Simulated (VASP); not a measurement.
# LiPt4 (Li/Pt(100)) in VASP: single point with PBE

Aim: the single point of LiPt4 (Li/Pt(100)) with PBE.

Everything below comes from runs of VASP 6.6.1. Logs are shortened: lines on timing, memory, paths and dates and some standing lists are left out, and cuts for length are marked.

## 1. The cell of the first run

The cell holds a slab with vacuum, 5 atoms: a = 2.772 Å, b = 2.772 Å, c = 25.887 Å, α = 90.00°, β = 90.00°, γ = 90.00°.

## 2. Single point, PBE

Input file INCAR:

```
SYSTEM = LiPt4
  ALGO = Normal
  DIPOL = 0.5 0.5 0.499
  EDIFF = 1E-7
  ENCUT = 520
  GGA = PE
  IDIPOL = 3
  ISIF = 2
  ISMEAR = -1
  LASPH = .TRUE.
  LCHARG = .FALSE.
  LDIPOL = .TRUE.
  LREAL = .FALSE.
  LWAVE = .FALSE.
  NBANDS = 30
  NELM = 80
  PREC = Accurate
  SIGMA = 0.1
```

Input file KPOINTS:

```
k-points
0
G
  11 11 1
  0 0 0
```

Input file POSCAR:

```
LiPt4
1.0
    2.7718585823      0.0000000000      0.0000000000
    0.0000000000      2.7718585823      0.0000000000
    0.0000000000      0.0000000000     25.8866258506
Pt Li
4 1
Direct
    0.5000000000      0.5000000000      0.3476698760
    0.0000000000      0.0000000000      0.4233846490
    0.5000000000      0.5000000000      0.5010967627
    0.0000000000      0.0000000000      0.5802755865
    0.5000000000      0.5000000000      0.6434654053
```

Potentials or basis: VASP PAW PBE potentials, release 64 (Pt, Li_sv).

Command:

```
cat potpaw_PBE.64/Pt/POTCAR potpaw_PBE.64/Li_sv/POTCAR > POTCAR
mpirun -np 1 vasp_std > vasp.out
```

OUTCAR:

```text
SYSTEM = LiPt4
   EDIFF = 1E-7
   ENCUT = 520
   GGA = PE
   ISIF = 2
   ISMEAR = -1
   LASPH = .TRUE.
   LREAL = .FALSE.
   NELM = 80
   PREC = Accurate

 ion  position               nearest neighbor table
   1  0.500  0.500  0.348-   2 2.77   2 2.77   2 2.77   2 2.77
   2  0.000  0.000  0.423-   1 2.77   1 2.77   1 2.77   1 2.77   3 2.81   3 2.81   3 2.81   3 2.81

   3  0.500  0.500  0.501-   2 2.81   2 2.81   2 2.81   2 2.81   4 2.84   4 2.84   4 2.84   4 2.84

   4  0.000  0.000  0.580-   5 2.55   5 2.55   5 2.55   5 2.55   3 2.84   3 2.84   3 2.84   3 2.84

   5  0.500  0.500  0.643-   4 2.55   4 2.55   4 2.55   4 2.55

  LATTYP: Found a simple tetragonal cell.
 ALAT       =     2.7718585823
 C/A-ratio  =     9.3390860616

  Lattice vectors:

 A1 = (   2.7718585823,   0.0000000000,   0.0000000000)
 A2 = (   0.0000000000,   2.7718585823,   0.0000000000)
 A3 = (   0.0000000000,   0.0000000000,  25.8866258506)

Analysis of symmetry for initial positions (statically):
=====================================================================
 Subroutine PRICEL returns:
 Original cell was already a primitive cell.

 Routine SETGRP: Setting up the symmetry group for a
 simple tetragonal supercell.

 Subroutine GETGRP returns: Found  8 space group operations
 (whereof  8 operations were pure point group operations)
 out of a pool of 16 trial point group operations.

The static configuration has the point symmetry C_4v.

Analysis of symmetry for dynamics (positions and initial velocities):
=====================================================================
 Subroutine PRICEL returns:
 Original cell was already a primitive cell.

 Routine SETGRP: Setting up the symmetry group for a
 simple tetragonal supercell.

 Subroutine GETGRP returns: Found  8 space group operations
 (whereof  8 operations were pure point group operations)
 out of a pool of 16 trial point group operations.

The dynamic configuration has the point symmetry C_4v.

 Subroutine INISYM returns: Found  8 space group operations
 (whereof  8 operations are pure point group operations),
 and found     1 'primitive' translations

----------------------------------------------------------------------------------------

                                     Primitive cell

  volume of cell :     198.8921

  direct lattice vectors                    reciprocal lattice vectors
     2.771858582  0.000000000  0.000000000     0.360768766  0.000000000  0.000000000
     0.000000000  2.771858582  0.000000000     0.000000000  0.360768766  0.000000000
     0.000000000  0.000000000 25.886625851     0.000000000  0.000000000  0.038629986

  length of vectors
     2.771858582  2.771858582 25.886625851     0.360768766  0.360768766  0.038629986

  position of ions in fractional coordinates (direct lattice)
     0.500000000  0.500000000  0.347669876
     0.000000000  0.000000000  0.423384649
     0.500000000  0.500000000  0.501096763
     0.000000000  0.000000000  0.580275587
     0.500000000  0.500000000  0.643465405

  ion indices of the primitive-cell ions
   primitive index   ion index
                 1           1
                 2           2
                 3           3
                 4           4
                 5           5

----------------------------------------------------------------------------------------

 KPOINTS: k-points

Automatic generation of k-mesh.
 Grid dimensions read from file:
 generate k-points for:   11   11    1

 Generating k-lattice:

  Cartesian coordinates                     Fractional coordinates (reciprocal lattice)
     0.032797161  0.000000000  0.000000000     0.090909091  0.000000000  0.000000000
     0.000000000  0.032797161  0.000000000     0.000000000  0.090909091  0.000000000
     0.000000000  0.000000000  0.038629986     0.000000000  0.000000000  1.000000000

  Length of vectors
     0.032797161  0.032797161  0.038629986

  Shift w.r.t. Gamma in fractional coordinates (k-lattice)
     0.000000000  0.000000000  0.000000000

 Subroutine IBZKPT returns following result:
 ===========================================

 Found     21 irreducible k-points:

 Following reciprocal coordinates:
            Coordinates               Weight
  0.000000  0.000000  0.000000      1.000000
  0.090909  0.000000  0.000000      4.000000
  0.181818  0.000000  0.000000      4.000000
  0.272727  0.000000  0.000000      4.000000
  0.363636  0.000000  0.000000      4.000000
  0.454545  0.000000  0.000000      4.000000
[... 13 lines left out ...]
  0.454545  0.363636  0.000000      8.000000
  0.454545  0.454545  0.000000      4.000000
   k-points           NKPTS =     21   k-points in BZ     NKDIM =     21   number of bands    NBANDS=     30
   number of dos      NEDOS =    301   number of ions     NIONS =      5
   total plane-waves  NPLWV = 112896
   dimension x,y,z NGX =    24 NGY =   24 NGZ =  196
   dimension x,y,z NGXF=    48 NGYF=   48 NGZF=  392
   ions per type =               4   1
   NGX,Y,Z   is equivalent  to a cutoff of  14.39, 14.39, 12.59 a.u.
   NGXF,Y,Z  is equivalent  to a cutoff of  28.79, 28.79, 25.17 a.u.
 SYSTEM =  LiPt4
   PREC   = accura    normal or accurate (medium, high low for compatibility)
   ISTART =      0    job   : 0-new  1-cont  2-samecut
   ICHARG =      2    charge: 1-file 2-atom 10-const
   ISPIN  =      1    spin polarized calculation?
   LNONCOLLINEAR =      F non collinear calculations
   LSORBIT =      F    spin-orbit coupling
   LASPH  =      T    aspherical Exc in radial PAW
   ENCUT  =  520.0 eV  38.22 Ry    6.18 a.u.   5.15  5.15 48.13*2*pi/ulx,y,z
   NELM   =     80;   NELMIN=  2; NELMDL= -5     # of ELM steps
   EDIFF  = 0.1E-06   stopping-criterion for ELM
   LREAL  =      F    real-space projection
   EDIFFG = 0.1E-05   stopping-criterion for IOM
   NSW    =      0    number of steps for IOM
   IBRION =     -1    ionic relax: 0-MD 1-quasi-New 2-CG
   NFREE  =      0    steps in history (QN), initial steepest desc. (CG)
   ISIF   =      2    stress and relaxation
   ISYM   =      2    0-nonsym 1-usesym 2-fastsym
   POTIM  = 0.5000    time-step for ionic-motion
   TEBEG  =    0.0;   TEEND  =   0.0 temperature during run
   PSTRESS=    0.0 pullay stress
   NELECT =      43.0000    total number of electrons
   NUPDOWN=      -1.0000    fix difference up-down
   EMIN   =  10.00;   EMAX   =-10.00  energy-range for DOS
   EFERMI =   0.00;   METHOD = LEGACY
   ISMEAR =    -1;   SIGMA  =   0.10  broadening in eV -4-tet -1-fermi 0-gaus
   EFERMI_NEDOS =   21; number of points for ismear=-14 and -15
   IALGO  =     38    algorithm
   IMIX   =      4    mixing-type and parameters
     AMIX     =   0.40;   BMIX     =  1.00
     AMIX_MAG =   1.60;   BMIX_MAG =  1.00
  volume/ion in A,a.u.               =      39.78       268.44
  Fermi-wavevector in a.u.,A,eV,Ry     =   0.982559  1.856766 13.135355  0.965421
  Thomas-Fermi vector in A             =   2.113650
   LORBIT       =      0    0 simple, 1 ext, 2 COOP (PROOUT), +10 PAW based schemes
   GGA     = PE    functional components
   LHFCALC =     F    Hartree Fock is set to
   AEXX    =    0.0000 exact exchange contribution
   IVDW    =     0    specifies the selected vdW correction
   LEPSILON=     F    determine dielectric tensor
   LRPA    =     F    only Hartree local field effects (RPA)
 non-spin polarized calculation
  energy-cutoff  :      520.00
  volume of cell :      198.89
 maximum number of plane-waves:      5401
 NGX is ok and might be reduce to    24
   NGX = 11   NGY = 11   NGZ = 97

 dipolmoment           0.000000      0.000000      0.000242 electrons x Angstroem

 number of electron      43.0000003 magnetization

 dipolmoment           0.000000      0.000000     -0.130139 electrons x Angstroem

 Free energy of the ion-electron system (eV)
  ---------------------------------------------------
  ext. energy  EPLUGINS =         0.00000000
  ---------------------------------------------------
  free energy    TOTEN  =       -26.09831979 eV

  energy without entropy =      -25.88012186  energy(sigma->0) =      -25.98922083

 E-fermi :   0.8782     XC(G=0):  -5.3784

 val. band max:        0.8754624169   @ k =   0.2727   0.1818   0.0000
 cond. band min:       0.8791666303   @ k =   0.4545   0.1818   0.0000
 fundamental gap:      0.0037042134
 Fermi energy:         0.8782127413

 k-point     1 :       0.0000    0.0000    0.0000
  band No.  band energies     occupation
      1     -44.7171      2.00000
      2      -8.4099      2.00000
      3      -6.8648      2.00000
      4      -5.6583      2.00000
      5      -5.3840      2.00000
      6      -5.1824      2.00000
[... 22 lines left out ...]
     29       4.9434      0.00000
     30       6.3875      0.00000

 k-point     2 :       0.0909    0.0000    0.0000
  band No.  band energies     occupation
      1     -44.7156      2.00000
      2      -8.2008      2.00000
      3      -6.6836      2.00000
      4      -5.4947      2.00000
      5      -5.2213      2.00000
      6      -5.0401      2.00000
[... 22 lines left out ...]
     29       5.1215      0.00000
     30       6.5470      0.00000

 k-point     3 :       0.1818    0.0000    0.0000
  band No.  band energies     occupation
      1     -44.7114      2.00000
      2      -7.6185      2.00000
      3      -6.2496      2.00000
      4      -5.1683      2.00000
      5      -4.9636      2.00000
      6      -4.5354      2.00000
[... 22 lines left out ...]
     29       5.6780      0.00000
     30       7.0135      0.00000

 k-point     4 :       0.2727    0.0000    0.0000
  band No.  band energies     occupation
      1     -44.7059      2.00000
      2      -6.8102      2.00000
      3      -5.8676      2.00000
      4      -4.9539      2.00000
      5      -4.7811      2.00000
      6      -3.8238      2.00000
[... 22 lines left out ...]
     29       6.5315      0.00000
     30       7.3256      0.00000

 k-point     5 :       0.3636    0.0000    0.0000
  band No.  band energies     occupation
      1     -44.7009      2.00000
      2      -6.0715      2.00000
      3      -5.7278      2.00000
      4      -4.9469      2.00000
      5      -4.5333      2.00000
      6      -3.4402      2.00000
[... 22 lines left out ...]
     29       6.1590      0.00000
     30       7.3748      0.00000
[... 427 lines left out ...]
     29       7.7260      0.00000
     30       8.0324      0.00000

 k-point    19 :       0.3636    0.3636    0.0000
  band No.  band energies     occupation
      1     -44.6857      2.00000
      2      -5.1287      2.00000
      3      -4.8454      2.00000
      4      -4.6679      2.00000
      5      -4.6485      2.00000
      6      -4.0734      2.00000
[... 22 lines left out ...]
     29       8.3307      0.00000
     30       9.2769      0.00000

 k-point    20 :       0.4545    0.3636    0.0000
  band No.  band energies     occupation
      1     -44.6829      2.00000
      2      -5.2031      2.00000
      3      -5.0993      2.00000
      4      -4.8494      2.00000
      5      -4.8161      2.00000
      6      -4.1694      2.00000
[... 22 lines left out ...]
     29       8.0929      0.00000
     30       8.9394      0.00000

 k-point    21 :       0.4545    0.4545    0.0000
  band No.  band energies     occupation
      1     -44.6802      2.00000
      2      -5.4161      2.00000
      3      -5.3362      2.00000
      4      -4.9707      2.00000
      5      -4.9652      2.00000
      6      -4.4399      2.00000
[... 22 lines left out ...]
     29       8.4656      0.00000
     30       8.7157      0.00000

------------------------ aborting loop because EDIFF is reached ----------------------------------------

 vacuum level on the upper side and lower side of the slab       (xc-potential included)        -1.570         1.417

  FORCE on cell =-STRESS in cart. coord.  units (eV):
  Direction    XX          YY          ZZ          XY          YZ          ZX
  --------------------------------------------------------------------------------------
  -------------------------------------------------------------------------------------
  Total       -0.2418758     -0.2418758     -0.0929835      0.0000000      0.0000000      0.0000000
  in kB       -1.9484325     -1.9484325     -0.7490291      0.0000000      0.0000000      0.0000000
  external PRESSURE =      -1.5486314 kB  Pullay stress =       0.0000000 kB

 VOLUME and BASIS-vectors are now :
 -----------------------------------------------------------------------------
  energy-cutoff  :      520.00
  volume of cell :      198.89
      direct lattice vectors                 reciprocal lattice vectors
     2.771858582  0.000000000  0.000000000     0.360768766  0.000000000  0.000000000
     0.000000000  2.771858582  0.000000000     0.000000000  0.360768766  0.000000000
     0.000000000  0.000000000 25.886625851     0.000000000  0.000000000  0.038629986

 POSITION                                       TOTAL-FORCE (eV/Angst)
 -----------------------------------------------------------------------------------
      1.38593      1.38593      9.00000        -0.000000      0.000000     -0.017543
      0.00000      0.00000     10.96000        -0.000000      0.000000      0.036335
      1.38593      1.38593     12.97170         0.000000      0.000000     -0.009185
      0.00000      0.00000     15.02138        -0.000000      0.000000     -0.005541
      1.38593      1.38593     16.65715        -0.000000     -0.000000     -0.004067
 -----------------------------------------------------------------------------------
    total drift:                                0.000000     -0.000000      0.000134

  FREE ENERGIE OF THE ION-ELECTRON SYSTEM (eV)
  ---------------------------------------------------
  free  energy   TOTEN  =       -26.0983197878 eV

  energy  without entropy=      -25.8801218645  energy(sigma->0) =      -25.98922083

 vacuum level on the upper side and lower side of the slab         3.406         6.472
```

Wall time 8.4 min (1 thread of AMD EPYC 7R43 (Zen 3), shared host); peak memory 0.35 GiB.

Results:

* Free energy: -26.0983 eV
* Largest force: 0.036 eV/Å

Forces on the atoms (eV/Å):
```
Pt   0.000  0.000 -0.018
Pt   0.000  0.000  0.036
Pt   0.000  0.000 -0.009
Pt   0.000  0.000 -0.006
Li   0.000  0.000 -0.004
```

Levels at points of the mesh, in eV from the Fermi level:
| k point | band 20 | band 21 | band 22 | band 23 | band 24 | band 25 |
| --- | --- | --- | --- | --- | --- | --- |
| (0.00, 0.00, 0.00) | -0.83 | -0.67 | -0.15 | 0.11 | 0.18 | 0.18 |

Caveat: the cutoff is under 1.25 times the usual one of these potentials, so pressure, stress and relaxed cells hold a basis-set (Pulay) error; spin-orbit coupling is left out, which moves the levels of the heavy elements.
